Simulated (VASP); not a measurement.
These are PBE GGA, VASP's PBE PAW potentials (set 64) (plane waves; VASP 6.6.1) values and carry that method's errors.

VASP ran on this input.

**KPOINTS**
```
Regular mesh
0
Gamma
  1 1 1
0 0 0
```

### INCAR
```
! general
SYSTEM  = GeSi62
PREC    = Normal
ENCUT   = 400
LREAL   = Auto
LASPH   = .TRUE.
ISYM    = 0

! electronic loop
EDIFF   = 1E-5
NELM    = 100
NELMIN  = 4
ALGO    = Fast
LMAXMIX = 4

! smearing
ISMEAR  = 0
SIGMA   = 0.05

! functional
GGA     = PE

! spin
ISPIN   = 2
MAGMOM  = 63*0.0317
NUPDOWN = 2

! ions
IBRION  = 2
NSW     = 70
ISIF    = 2
EDIFFG  = -0.03

! output
LWAVE   = .TRUE.
LCHARG  = .FALSE.
LORBIT  = 10
```

POSCAR:
```
GeSi62
1
   10.9370747000     0.0000000000     0.0000000000
    0.0000000000    10.9370747000     0.0000000000
   -0.0000000000    -0.0000000000    10.9370747000
Si Ge
62 1
Direct
  0.5000000000   0.0000000000   0.0000000000
  0.6250000000   0.1250000000   0.1250000000
  0.7500000000   0.2500000000   0.0000000000
  0.8750000000   0.3750000000   0.1250000000
  0.7500000000   0.0000000000   0.2500000000
  0.8750000000   0.1250000000   0.3750000000
  0.0000000000   0.0000000000   0.0000000000
  0.1250000000   0.1250000000   0.1250000000
  0.2500000000   0.2500000000   0.0000000000
  0.3750000000   0.3750000000   0.1250000000
  0.5000000000   0.5000000000   0.0000000000
  0.6250000000   0.6250000000   0.1250000000
  0.7500000000   0.7500000000   0.0000000000
  0.8750000000   0.8750000000   0.1250000000
  0.2500000000   0.0000000000   0.2500000000
  0.3750000000   0.1250000000   0.3750000000
  0.5033450000   0.2456380000   0.2480670000
  0.7526610000   0.4996050000   0.2454610000
  0.8750000000   0.6250000000   0.3750000000
  0.5000000000   0.0000000000   0.5000000000
  0.6250000000   0.1250000000   0.6250000000
  0.7455350000   0.2462850000   0.5026170000
  0.8750000000   0.3750000000   0.6250000000
  0.7500000000   0.0000000000   0.7500000000
  0.8750000000   0.1250000000   0.8750000000
  0.0000000000   0.5000000000   0.0000000000
  0.1250000000   0.6250000000   0.1250000000
  0.2500000000   0.7500000000   0.0000000000
  0.3750000000   0.8750000000   0.1250000000
  0.0000000000   0.2500000000   0.2500000000
  0.1250000000   0.3750000000   0.3750000000
  0.2500000000   0.5000000000   0.2500000000
  0.3750000000   0.6250000000   0.3750000000
  0.5000000000   0.7500000000   0.2500000000
  0.6250000000   0.8750000000   0.3750000000
  0.0000000000   0.0000000000   0.5000000000
  0.1250000000   0.1250000000   0.6250000000
  0.2500000000   0.2500000000   0.5000000000
  0.3750000000   0.3750000000   0.6250000000
  0.6250000000   0.6250000000   0.6250000000
  0.7500000000   0.7500000000   0.5000000000
  0.8750000000   0.8750000000   0.6250000000
  0.2500000000   0.0000000000   0.7500000000
  0.3750000000   0.1250000000   0.8750000000
  0.5000000000   0.2500000000   0.7500000000
  0.6250000000   0.3750000000   0.8750000000
  0.7500000000   0.5000000000   0.7500000000
  0.8750000000   0.6250000000   0.8750000000
  0.0000000000   0.7500000000   0.2500000000
  0.1250000000   0.8750000000   0.3750000000
  0.0000000000   0.5000000000   0.5000000000
  0.1250000000   0.6250000000   0.6250000000
  0.2500000000   0.7500000000   0.5000000000
  0.3750000000   0.8750000000   0.6250000000
  0.0000000000   0.2500000000   0.7500000000
  0.1250000000   0.3750000000   0.8750000000
  0.2500000000   0.5000000000   0.7500000000
  0.3750000000   0.6250000000   0.8750000000
  0.5000000000   0.7500000000   0.7500000000
  0.6250000000   0.8750000000   0.8750000000
  0.0000000000   0.7500000000   0.7500000000
  0.1250000000   0.8750000000   0.8750000000
  0.4980070000   0.5018720000   0.4977330000
```

POTCAR, in this order: Si Ge (PBE.64 set). Program: vasp_gam.

The supercell is sampled at Γ alone, which is coarse: total energies, pressure and levels can be off, energies of defects by several tenths of an eV. NUPDOWN holds the cell at a moment of 2 μB (a triplet), which need not be the defect's ground state.

Problem. Predict the energy per atom (σ→0).

Solution. 
The energy per atom (σ→0) is -5.261 eV/atom.

OSZICAR:
```
...
RMM:   4    -0.331468079203E+03   -0.11235E-05   -0.14129E-05   405   0.842E-03
  19 F= -.33146808E+03 E0= -.33145367E+03  d E =-.107914E-02  mag=     2.0000
       N       E                     dE             d eps       ncg     rms          rms(c)
DAV:   1    -0.331468546124E+03   -0.46804E-03   -0.44902E-02   656   0.372E-01    0.808E-02
RMM:   2    -0.331468778621E+03   -0.23250E-03   -0.23831E-03   640   0.961E-02    0.340E-02
RMM:   3    -0.331468823708E+03   -0.45087E-04   -0.46756E-04   655   0.444E-02    0.201E-02
RMM:   4    -0.331468828433E+03   -0.47251E-05   -0.73661E-05   552   0.196E-02
  20 F= -.33146883E+03 E0= -.33145446E+03  d E =-.749230E-03  mag=     2.0000
```

The cell is a supercell with a defect, built from Si (diamond): Ge_Si-vac_Si.
